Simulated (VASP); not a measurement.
Consider the following.

```
CELL_PARAMETERS angstrom
      5.00557    -8.66990     0.00000
      5.00557     8.66990     0.00000
      0.00000     0.00000    10.98665
ATOMIC_POSITIONS crystal
  Si 0.00054 0.23596 0.16678
  Si 0.26251 0.26503 0.99931
  Si 0.23466 0.99973 0.33620
  Si 0.00136 0.23553 0.66768
  Si 0.26527 0.26564 0.50017
  Si 0.23515 0.99954 0.83294
  Si 0.00189 0.73914 0.16490
  Si 0.26579 0.76431 0.99903
  Si 0.23528 0.50007 0.33352
  Si 0.00121 0.73460 0.66773
  Si 0.26429 0.76329 0.50023
  Si 0.23547 0.50003 0.83326
  Si 0.49746 0.23016 0.16362
  Si 0.76569 0.26521 0.99945
  Si 0.73474 0.00080 0.33086
  Si 0.49850 0.23590 0.66708
  Si 0.76543 0.26177 0.50125
  Si 0.73537 0.00007 0.83366
  Si 0.49958 0.73481 0.16655
  Si 0.76295 0.76425 0.99954
  Si 0.49802 0.73501 0.66733
  Si 0.76671 0.76834 0.50441
  Si 0.73535 0.50004 0.83333
  O  0.13276 0.20745 0.10654
  O  0.29225 0.42515 0.43931
  O  0.36513 0.07212 0.22731
  O  0.42450 0.29263 0.06095
  O  0.20754 0.13339 0.39379
  O  0.07481 0.36709 0.27288
  O  0.13300 0.20717 0.60595
  O  0.29265 0.42575 0.93942
  O  0.36723 0.07457 0.72721
  O  0.42461 0.29172 0.56051
  O  0.20872 0.13284 0.89426
  O  0.07479 0.36717 0.77317
  O  0.13341 0.70793 0.10646
  O  0.29235 0.92471 0.44004
  O  0.36693 0.57460 0.22735
  O  0.42521 0.79270 0.06079
  O  0.20792 0.63309 0.39361
  O  0.07452 0.86743 0.27328
  O  0.13314 0.70804 0.60573
  O  0.29188 0.92509 0.94002
  O  0.36695 0.57443 0.72727
  O  0.42548 0.79255 0.56026
  O  0.20742 0.63267 0.89380
  O  0.07457 0.86738 0.77277
  O  0.63414 0.20781 0.10664
  O  0.79571 0.42884 0.44062
  O  0.86771 0.07526 0.22697
  O  0.92475 0.29203 0.06114
  O  0.70793 0.13312 0.39371
  O  0.56909 0.36432 0.27532
  O  0.63353 0.20941 0.60626
  O  0.79199 0.42537 0.94012
  O  0.86676 0.07468 0.72703
  O  0.92595 0.29109 0.56110
  O  0.70706 0.13262 0.89424
  O  0.57509 0.36697 0.77277
  O  0.63306 0.70818 0.10636
  O  0.79176 0.92474 0.43786
  O  0.86543 0.57281 0.23176
  O  0.92395 0.79176 0.06012
  O  0.70568 0.63201 0.39181
  O  0.57466 0.86672 0.27308
  O  0.63206 0.70743 0.60715
  O  0.79260 0.92555 0.93951
  O  0.86646 0.57446 0.72655
  O  0.92670 0.79227 0.56055
  O  0.70808 0.63296 0.89390
  O  0.57551 0.86720 0.77257
```
Cell charge +1.

These are PBE GGA, VASP's PBE PAW potentials (set 64) (plane waves; VASP) values and carry that method's errors. Settings: PREC = Normal, LREAL = Auto, ISYM = 0, NELECT = 379.0, EDIFF = 1E-5, 400 eV cut-off, 1×1×1 Γ-centred mesh, Gaussian smearing of 0.050 eV, potentials Si O. Starting moments (MAGMOM): 71*0.0423. The cell's moment is fixed (NUPDOWN = 3).

The cell is charged, with a uniform compensating background. The supercell is sampled at Γ alone, which is coarse: total energies, pressure and levels can be off, energies of defects by several tenths of an eV.

Task: The ions are relaxed. Predict the relaxed structure.

Result: 
```
CELL_PARAMETERS angstrom
      5.00557    -8.66990     0.00000
      5.00557     8.66990     0.00000
      0.00000     0.00000    10.98665
ATOMIC_POSITIONS crystal
  Si 0.00254 0.23786 0.16597
  Si 0.26529 0.26467 0.00090
  Si 0.24946 0.01025 0.33747
  Si 0.00134 0.23867 0.66858
  Si 0.26295 0.26494 0.50227
  Si 0.23023 0.99722 0.83577
  Si 0.99789 0.74339 0.17002
  Si 0.25014 0.75643 0.00245
  Si 0.23122 0.49716 0.33555
  Si 0.00112 0.73362 0.66820
  Si 0.26183 0.76033 0.50103
  Si 0.24172 0.50060 0.83289
  Si 0.51510 0.24433 0.16234
  Si 0.76890 0.26105 0.99581
  Si 0.73919 0.99835 0.32802
  Si 0.49450 0.23360 0.67030
  Si 0.75706 0.25322 0.50377
  Si 0.73881 0.99719 0.83047
  Si 0.48952 0.73369 0.16815
  Si 0.75127 0.75724 0.99929
  Si 0.50113 0.73239 0.66121
  Si 0.77095 0.76535 0.49747
  Si 0.73811 0.49750 0.83365
  O  0.13892 0.21333 0.10959
  O  0.29197 0.42397 0.43935
  O  0.39819 0.10245 0.24786
  O  0.42714 0.28955 0.06022
  O  0.20668 0.13082 0.39885
  O  0.07041 0.36613 0.27424
  O  0.12874 0.20754 0.60467
  O  0.29900 0.42469 0.93744
  O  0.36633 0.07418 0.73381
  O  0.42081 0.29262 0.56643
  O  0.20359 0.12944 0.89844
  O  0.07980 0.37110 0.77259
  O  0.10388 0.68867 0.09773
  O  0.29120 0.92079 0.43998
  O  0.36296 0.57314 0.23081
  O  0.40600 0.79646 0.07608
  O  0.19972 0.62684 0.39691
  O  0.10227 0.89029 0.25633
  O  0.13447 0.70683 0.60945
  O  0.27845 0.91721 0.94302
  O  0.37321 0.57446 0.72681
  O  0.42407 0.78913 0.55799
  O  0.21271 0.63086 0.89549
  O  0.07139 0.86961 0.77045
  O  0.63640 0.20217 0.10216
  O  0.75129 0.40580 0.45073
  O  0.86863 0.07523 0.22259
  O  0.92952 0.29259 0.05746
  O  0.71136 0.12540 0.39755
  O  0.60763 0.40477 0.24963
  O  0.62053 0.19708 0.60516
  O  0.79471 0.42132 0.93808
  O  0.87378 0.07613 0.72847
  O  0.91933 0.29318 0.56628
  O  0.70844 0.12793 0.89152
  O  0.57797 0.36676 0.77267
  O  0.60788 0.69927 0.09273
  O  0.80445 0.92574 0.43192
  O  0.87980 0.60052 0.26712
  O  0.90279 0.78608 0.07510
  O  0.72519 0.66684 0.36431
  O  0.57798 0.86504 0.27250
  O  0.62914 0.70033 0.59318
  O  0.79159 0.91998 0.93650
  O  0.87060 0.57382 0.72926
  O  0.92491 0.78532 0.55924
  O  0.70750 0.62723 0.89485
  O  0.58302 0.86681 0.76357
```
Cell charge +1. The cell ends with 3.00 μB, on the first 30 sites 0.00 0.00 0.00 0.00 0.00 0.00 -0.01 0.00 0.00 0.00 0.00 0.00 -0.01 0.00 0.00 0.00 0.01 0.00 0.00 0.00 0.00 -0.01 0.00 0.00 0.00 0.06 0.08 0.00 0.00 0.00 μB.

Task: How much energy does the relaxation gain?

Result: The energy (σ→0) changes by -5.8 meV/atom, in 71 ionic steps.

The cell is a supercell with a defect, built from SiO2 (quartz): vac_Si, charge +1.
